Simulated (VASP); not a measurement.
# Si (a cell with a defect) in VASP: a series of runs

Runs on Si (a cell with a defect). Level: PBE. Tasks: single point.

Everything below comes from runs of VASP 6.6.1. Logs are shortened: lines on timing, memory, paths and dates and some standing lists are left out, and cuts for length are marked.

## (1) The cell of the first run

The cell holds a defect, 17 atoms: a = 7.679 Å, b = 7.679 Å, c = 7.679 Å, α = 60.00°, β = 60.00°, γ = 60.00°.

## (2) Single point, PBE

The input, INCAR:

```
SYSTEM = Si
ALGO = Normal
EDIFF = 1E-6
ENCUT = 520
GGA = PE
ISIF = 2
ISMEAR = -1
LASPH = .TRUE.
LCHARG = .FALSE.
LREAL = Auto
LWAVE = .FALSE.
NBANDS = 48
NELM = 80
PREC = Accurate
SIGMA = 0.02
```

The input, KPOINTS:

```
k-points
0
G
  2 2 2
  0 0 0
```

The input, POSCAR:

```
Si
1.0
    0.0000000000      5.4300000000      5.4300000000
    5.4300000000      0.0000000000      5.4300000000
    5.4300000000      5.4300000000      0.0000000000
Si
17
Direct
   -0.0121194291     -0.0120632597     -0.0122358195
    0.1116400552      0.1117034070      0.1114838858
    0.0077825046      0.0078217311      0.4790963168
    0.1293133517      0.1293636280      0.6147897790
    0.0076623389      0.4793140884      0.0076385820
    0.1292510129      0.6149488029      0.1291701657
    0.0058745856      0.5012756906      0.5010799263
    0.1370276243      0.6216046041      0.6214274401
    0.4792514733      0.0077192449      0.0076560773
    0.6148942910      0.1293104972      0.1291793738
    0.5012236648      0.0059255064      0.5010883057
    0.6215549724      0.1370778085      0.6214332413
    0.5011732044      0.5012336096      0.0057743094
    0.6215076427      0.6215630755      0.1369488950
    0.5077765193      0.5078279006      0.5076905157
    0.6323226519      0.6323736648      0.6322189687
    0.8576273481      0.8576978821      0.8574369245
```

Potentials or basis: VASP PAW PBE potentials, release 64 (Si).

Started as:

```console
$ cat potpaw_PBE.64/Si/POTCAR > POTCAR
$ mpirun -np 1 vasp_std > vasp.out
```

OUTCAR:

```text
SYSTEM = Si
   EDIFF = 1E-6
   ENCUT = 520
   GGA = PE
   ISIF = 2
   ISMEAR = -1
   LASPH = .TRUE.
   LREAL = Auto
   NELM = 80
   PREC = Accurate

 ion  position               nearest neighbor table
   1  0.988  0.988  0.988-   2 2.33   4 2.35  10 2.35   6 2.35  17 2.45
   2  0.112  0.112  0.111-   5 2.32   9 2.32   3 2.32   1 2.33
   3  0.008  0.008  0.479-   2 2.32   4 2.38  17 2.39   8 2.42  12 2.42
   4  0.129  0.129  0.615-  11 2.33   7 2.33   1 2.35   3 2.38  17 2.96
   5  0.008  0.479  0.008-   2 2.32   6 2.38  17 2.39  14 2.42   8 2.42
   6  0.129  0.615  0.129-   7 2.33  13 2.33   1 2.35   5 2.38  17 2.96
   7  0.006  0.501  0.501-   8 2.33   4 2.33   6 2.33  16 2.34
   8  0.137  0.622  0.621-  15 2.33   7 2.33   5 2.42   3 2.42  17 2.59
   9  0.479  0.008  0.008-   2 2.32  10 2.38  17 2.39  14 2.42  12 2.42
  10  0.615  0.129  0.129-  11 2.33  13 2.33   1 2.35   9 2.38  17 2.96
  11  0.501  0.006  0.501-  12 2.33   4 2.33  10 2.33  16 2.34
  12  0.622  0.137  0.621-  15 2.33  11 2.33   9 2.42   3 2.42  17 2.58
  13  0.501  0.501  0.006-  14 2.33   6 2.33  10 2.33  16 2.34
  14  0.622  0.622  0.137-  15 2.33  13 2.33   5 2.42   9 2.42  17 2.59
  15  0.508  0.508  0.508-  14 2.33   8 2.33  12 2.33  16 2.34
  16  0.632  0.632  0.632-  15 2.34  11 2.34   7 2.34  13 2.34
  17  0.858  0.858  0.857-   3 2.39   9 2.39   5 2.39   1 2.45  12 2.58   8 2.59  14 2.59  10 2.96
                             6 2.96   4 2.96

  LATTYP: Found a face centered cubic cell.
 ALAT       =    10.8600000000

  Lattice vectors:

 A1 = (   0.0000000000,   5.4300000000,   5.4300000000)
 A2 = (   5.4300000000,   0.0000000000,   5.4300000000)
 A3 = (   5.4300000000,   5.4300000000,   0.0000000000)

Analysis of symmetry for initial positions (statically):
=====================================================================
 Subroutine PRICEL returns:
 Original cell was already a primitive cell.

 Routine SETGRP: Setting up the symmetry group for a
 face centered cubic supercell.

 Subroutine GETGRP returns: Found  1 space group operations
 (whereof  1 operations were pure point group operations)
 out of a pool of 48 trial point group operations.

The static configuration has the point symmetry C_1 .

Analysis of symmetry for dynamics (positions and initial velocities):
=====================================================================
 Subroutine PRICEL returns:
 Original cell was already a primitive cell.

 Routine SETGRP: Setting up the symmetry group for a
 face centered cubic supercell.

 Subroutine GETGRP returns: Found  1 space group operations
 (whereof  1 operations were pure point group operations)
 out of a pool of 48 trial point group operations.

The dynamic configuration has the point symmetry C_1 .

 Subroutine INISYM returns: Found  1 space group operations
 (whereof  1 operations are pure point group operations),
 and found     1 'primitive' translations

----------------------------------------------------------------------------------------

                                     Primitive cell

  volume of cell :     320.2060

  direct lattice vectors                    reciprocal lattice vectors
     0.000000000  5.430000000  5.430000000    -0.092081031  0.092081031  0.092081031
     5.430000000  0.000000000  5.430000000     0.092081031 -0.092081031  0.092081031
     5.430000000  5.430000000  0.000000000     0.092081031  0.092081031 -0.092081031

  length of vectors
     7.679179644  7.679179644  7.679179644     0.159489025  0.159489025  0.159489025

  position of ions in fractional coordinates (direct lattice)
     0.987880571  0.987936740  0.987764181
     0.111640055  0.111703407  0.111483886
     0.007782505  0.007821731  0.479096317
     0.129313352  0.129363628  0.614789779
     0.007662339  0.479314088  0.007638582
     0.129251013  0.614948803  0.129170166
[... 9 lines left out ...]
     0.632322652  0.632373665  0.632218969
     0.857627348  0.857697882  0.857436924

  ion indices of the primitive-cell ions
   primitive index   ion index
                 1           1
                 2           2
                 3           3
                 4           4
                 5           5
                 6           6
[... 9 lines left out ...]
                16          16
                17          17

----------------------------------------------------------------------------------------

 KPOINTS: k-points

Automatic generation of k-mesh.
 Grid dimensions read from file:
 generate k-points for:    2    2    2

 Generating k-lattice:

  Cartesian coordinates                     Fractional coordinates (reciprocal lattice)
    -0.046040516  0.046040516  0.046040516     0.500000000  0.000000000  0.000000000
     0.046040516 -0.046040516  0.046040516     0.000000000  0.500000000  0.000000000
     0.046040516  0.046040516 -0.046040516     0.000000000  0.000000000  0.500000000

  Length of vectors
     0.079744512  0.079744512  0.079744512

  Shift w.r.t. Gamma in fractional coordinates (k-lattice)
     0.000000000  0.000000000  0.000000000

 Subroutine IBZKPT returns following result:
 ===========================================

 Found      8 irreducible k-points:

 Following reciprocal coordinates:
            Coordinates               Weight
  0.000000  0.000000  0.000000      1.000000
  0.500000  0.000000  0.000000      1.000000
  0.000000  0.500000  0.000000      1.000000
  0.000000  0.000000  0.500000      1.000000
  0.500000  0.500000  0.500000      1.000000
  0.500000  0.500000  0.000000      1.000000
  0.000000  0.500000  0.500000      1.000000
  0.500000  0.000000  0.500000      1.000000
   k-points           NKPTS =      8   k-points in BZ     NKDIM =      8   number of bands    NBANDS=     48
   number of dos      NEDOS =    301   number of ions     NIONS =     17
   total plane-waves  NPLWV = 216000
   dimension x,y,z NGX =    60 NGY =   60 NGZ =   60
   dimension x,y,z NGXF=   120 NGYF=  120 NGZF=  120
   ions per type =              17
   NGX,Y,Z   is equivalent  to a cutoff of  12.99, 12.99, 12.99 a.u.
   NGXF,Y,Z  is equivalent  to a cutoff of  25.98, 25.98, 25.98 a.u.
 SYSTEM =  Si
   PREC   = accura    normal or accurate (medium, high low for compatibility)
   ISTART =      0    job   : 0-new  1-cont  2-samecut
   ICHARG =      2    charge: 1-file 2-atom 10-const
   ISPIN  =      1    spin polarized calculation?
   LNONCOLLINEAR =      F non collinear calculations
   LSORBIT =      F    spin-orbit coupling
   LASPH  =      T    aspherical Exc in radial PAW
   ENCUT  =  520.0 eV  38.22 Ry    6.18 a.u.  14.28 14.28 14.28*2*pi/ulx,y,z
   NELM   =     80;   NELMIN=  2; NELMDL= -5     # of ELM steps
   EDIFF  = 0.1E-05   stopping-criterion for ELM
   LREAL  =      T    real-space projection
   EDIFFG = 0.1E-04   stopping-criterion for IOM
   NSW    =      0    number of steps for IOM
   IBRION =     -1    ionic relax: 0-MD 1-quasi-New 2-CG
   NFREE  =      0    steps in history (QN), initial steepest desc. (CG)
   ISIF   =      2    stress and relaxation
   ISYM   =      2    0-nonsym 1-usesym 2-fastsym
   POTIM  = 0.5000    time-step for ionic-motion
   TEBEG  =    0.0;   TEEND  =   0.0 temperature during run
   PSTRESS=    0.0 pullay stress
   NELECT =      68.0000    total number of electrons
   NUPDOWN=      -1.0000    fix difference up-down
   EMIN   =  10.00;   EMAX   =-10.00  energy-range for DOS
   EFERMI =   0.00;   METHOD = LEGACY
   ISMEAR =    -1;   SIGMA  =   0.02  broadening in eV -4-tet -1-fermi 0-gaus
   EFERMI_NEDOS =   21; number of points for ismear=-14 and -15
   IALGO  =     38    algorithm
   IMIX   =      4    mixing-type and parameters
     AMIX     =   0.40;   BMIX     =  1.00
     AMIX_MAG =   1.60;   BMIX_MAG =  1.00
  volume/ion in A,a.u.               =      18.84       127.11
  Fermi-wavevector in a.u.,A,eV,Ry     =   0.976715  1.845724 12.979587  0.953973
  Thomas-Fermi vector in A             =   2.107356
   LORBIT       =      0    0 simple, 1 ext, 2 COOP (PROOUT), +10 PAW based schemes
   GGA     = PE    functional components
   LHFCALC =     F    Hartree Fock is set to
   AEXX    =    0.0000 exact exchange contribution
   IVDW    =     0    specifies the selected vdW correction
   LEPSILON=     F    determine dielectric tensor
   LRPA    =     F    only Hartree local field effects (RPA)
 non-spin polarized calculation
  energy-cutoff  :      520.00
  volume of cell :      320.21
 maximum number of plane-waves:      8646
 NGX is ok and might be reduce to    60
   NGX = 29   NGY = 29   NGZ = 29

 number of electron      68.0000000 magnetization

 Free energy of the ion-electron system (eV)
  ---------------------------------------------------
  ext. energy  EPLUGINS =         0.00000000
  ---------------------------------------------------
  free energy    TOTEN  =       -87.87763758 eV

  energy without entropy =      -87.86753331  energy(sigma->0) =      -87.87258545

 E-fermi :   6.8850     XC(G=0):  -9.6822

 val. band max:        6.7630995713   @ k =   0.0000   0.0000   0.0000
 cond. band min:       6.8990064943   @ k =   0.5000   0.5000   0.0000
 fundamental gap:      0.1359069230
 Fermi energy:         6.8850387436

 k-point     1 :       0.0000    0.0000    0.0000
  band No.  band energies     occupation
      1      -6.2959      2.00000
      2      -3.8220      2.00000
      3      -3.6284      2.00000
      4      -3.6284      2.00000
      5      -3.5243      2.00000
      6      -2.7527      2.00000
[... 38 lines left out ...]
     45       8.2260      0.00000
     46       8.9256      0.00000

 k-point     2 :       0.5000    0.0000    0.0000
  band No.  band energies     occupation
      1      -5.8767      2.00000
      2      -4.9688      2.00000
      3      -3.5945      2.00000
      4      -3.4401      2.00000
      5      -3.3117      2.00000
      6      -2.9689      2.00000
[... 38 lines left out ...]
     45       9.7667      0.00000
     46       9.8845      0.00000

 k-point     3 :       0.0000    0.5000    0.0000
  band No.  band energies     occupation
      1      -5.8767      2.00000
      2      -4.9688      2.00000
      3      -3.5945      2.00000
      4      -3.4401      2.00000
      5      -3.3117      2.00000
      6      -2.9689      2.00000
[... 38 lines left out ...]
     45       9.7667      0.00000
     46       9.8845      0.00000

 k-point     4 :       0.0000    0.0000    0.5000
  band No.  band energies     occupation
      1      -5.8766      2.00000
      2      -4.9689      2.00000
      3      -3.5945      2.00000
      4      -3.4401      2.00000
      5      -3.3117      2.00000
      6      -2.9690      2.00000
[... 38 lines left out ...]
     45       9.7665      0.00000
     46       9.8845      0.00000

 k-point     5 :       0.5000    0.5000    0.5000
  band No.  band energies     occupation
      1      -5.9074      2.00000
      2      -4.9056      2.00000
      3      -3.5169      2.00000
      4      -3.4235      2.00000
      5      -3.4235      2.00000
      6      -2.9706      2.00000
[... 38 lines left out ...]
     45       9.8460      0.00000
     46      10.0195      0.00000

 k-point     6 :       0.5000    0.5000    0.0000
  band No.  band energies     occupation
      1      -5.7485      2.00000
      2      -4.7127      2.00000
      3      -4.0075      2.00000
      4      -3.8762      2.00000
      5      -3.8385      2.00000
      6      -3.6327      2.00000
[... 38 lines left out ...]
     45      10.1478      0.00000
     46      10.3237      0.00000

 k-point     7 :       0.0000    0.5000    0.5000
  band No.  band energies     occupation
      1      -5.7486      2.00000
      2      -4.7126      2.00000
      3      -4.0075      2.00000
      4      -3.8762      2.00000
      5      -3.8385      2.00000
      6      -3.6328      2.00000
[... 38 lines left out ...]
     45      10.1483      0.00000
     46      10.3235      0.00000

 k-point     8 :       0.5000    0.0000    0.5000
  band No.  band energies     occupation
      1      -5.7486      2.00000
      2      -4.7125      2.00000
      3      -4.0075      2.00000
      4      -3.8762      2.00000
      5      -3.8385      2.00000
      6      -3.6328      2.00000
[... 38 lines left out ...]
     45      10.1484      0.00000
     46      10.3235      0.00000
 [bands above 46 left out]

------------------------ aborting loop because EDIFF is reached ----------------------------------------

  FORCE on cell =-STRESS in cart. coord.  units (eV):
  Direction    XX          YY          ZZ          XY          YZ          ZX
  --------------------------------------------------------------------------------------
  -------------------------------------------------------------------------------------
  Total       10.0302490     10.0311633     10.0232594     -0.4824615     -0.4835167     -0.4846349
  in kB       50.1871824     50.1917571     50.1522093     -2.4140361     -2.4193161     -2.4249108
  external PRESSURE =      50.1770496 kB  Pullay stress =       0.0000000 kB

 VOLUME and BASIS-vectors are now :
 -----------------------------------------------------------------------------
  energy-cutoff  :      520.00
  volume of cell :      320.21
      direct lattice vectors                 reciprocal lattice vectors
     0.000000000  5.430000000  5.430000000    -0.092081031  0.092081031  0.092081031
     5.430000000  0.000000000  5.430000000     0.092081031 -0.092081031  0.092081031
     5.430000000  5.430000000  0.000000000     0.092081031  0.092081031 -0.092081031

 POSITION                                       TOTAL-FORCE (eV/Angst)
 -----------------------------------------------------------------------------------
     10.72806     10.72775     10.72869         0.098768      0.098760      0.099173
      1.21191      1.21156      1.21275         0.065538      0.065335      0.064849
      2.64397      2.64375      0.08473         0.015942      0.015991     -0.105849
      4.04075      4.04048      1.40462         0.002312      0.002238     -0.038427
      2.64415      0.08308      2.64428         0.015837     -0.106021      0.016521
      4.04057      1.40323      4.04100         0.002419     -0.038225      0.002525
[... 9 lines left out ...]
      6.86674      6.86646      6.86730        -0.044691     -0.044491     -0.045055
      9.31318      9.31280      9.31422         0.166010      0.166608      0.165129
 -----------------------------------------------------------------------------------
    total drift:                                0.010264      0.008336      0.011679

  FREE ENERGIE OF THE ION-ELECTRON SYSTEM (eV)
  ---------------------------------------------------
  free  energy   TOTEN  =       -87.8776375840 eV

  energy  without entropy=      -87.8675333148  energy(sigma->0) =      -87.87258545
```

It took 4.2 min on 1 thread of Intel Xeon Platinum 8488C (Sapphire Rapids), shared host; peak memory 0.46 GiB.

What came out:

| Quantity | Value |
| --- | --- |
| Free energy | -87.8776 eV |
| Pressure | 5.0 GPa |
| Largest force | 0.287 eV/Å |
| Band gap on the k mesh | zero (band 34 reaches 6.90 eV, above the bottom of band 35 at 6.76 eV) |

Forces on the atoms (eV/Å):
```
Si   0.099  0.099  0.099
Si   0.066  0.065  0.065
Si   0.016  0.016 -0.106
Si   0.002  0.002 -0.038
Si   0.016 -0.106  0.017
Si   0.002 -0.038  0.003
Si  -0.030 -0.018 -0.018
Si  -0.024 -0.020 -0.020
Si  -0.106  0.016  0.017
Si  -0.038  0.002  0.003
Si  -0.018 -0.030 -0.018
Si  -0.020 -0.023 -0.020
Si  -0.018 -0.018 -0.030
Si  -0.020 -0.020 -0.024
Si  -0.048 -0.048 -0.049
Si  -0.045 -0.044 -0.045
Si   0.166  0.167  0.165
```

Levels at points of the mesh, in eV from the Fermi level:
| k point | band 30 | band 31 | band 32 | band 33 | band 34 | band 35 | band 36 | band 37 | band 38 | band 39 |
| --- | --- | --- | --- | --- | --- | --- | --- | --- | --- | --- |
| (0.00, 0.00, 0.00) | -1.66 | -0.85 | -0.78 | -0.78 | -0.46 | -0.12 | -0.12 | 0.10 | 0.10 | 0.47 |
| (0.50, 0.00, 0.00) | -1.56 | -1.46 | -1.43 | -1.21 | -0.23 | 0.28 | 0.76 | 0.81 | 0.91 | 1.30 |
| (0.00, 0.50, 0.00) | -1.56 | -1.46 | -1.43 | -1.21 | -0.23 | 0.28 | 0.76 | 0.81 | 0.91 | 1.30 |
| (0.00, 0.00, 0.50) | -1.56 | -1.46 | -1.43 | -1.21 | -0.23 | 0.28 | 0.76 | 0.81 | 0.91 | 1.30 |
| (0.50, 0.50, 0.50) | -1.55 | -1.55 | -1.39 | -1.39 | -0.35 | 0.42 | 0.42 | 1.05 | 1.05 | 1.21 |
| (0.50, 0.50, 0.00) | -2.03 | -1.99 | -1.84 | -0.93 | 0.01 | 0.56 | 1.10 | 1.20 | 1.24 | 1.90 |
| (0.00, 0.50, 0.50) | -2.03 | -1.99 | -1.84 | -0.93 | 0.01 | 0.56 | 1.10 | 1.20 | 1.24 | 1.90 |
| (0.50, 0.00, 0.50) | -2.03 | -1.99 | -1.84 | -0.93 | 0.01 | 0.56 | 1.10 | 1.20 | 1.24 | 1.90 |

Caveat: the k points lie up to 0.50 Å⁻¹ apart.

(Continued in part 2 of 2.)
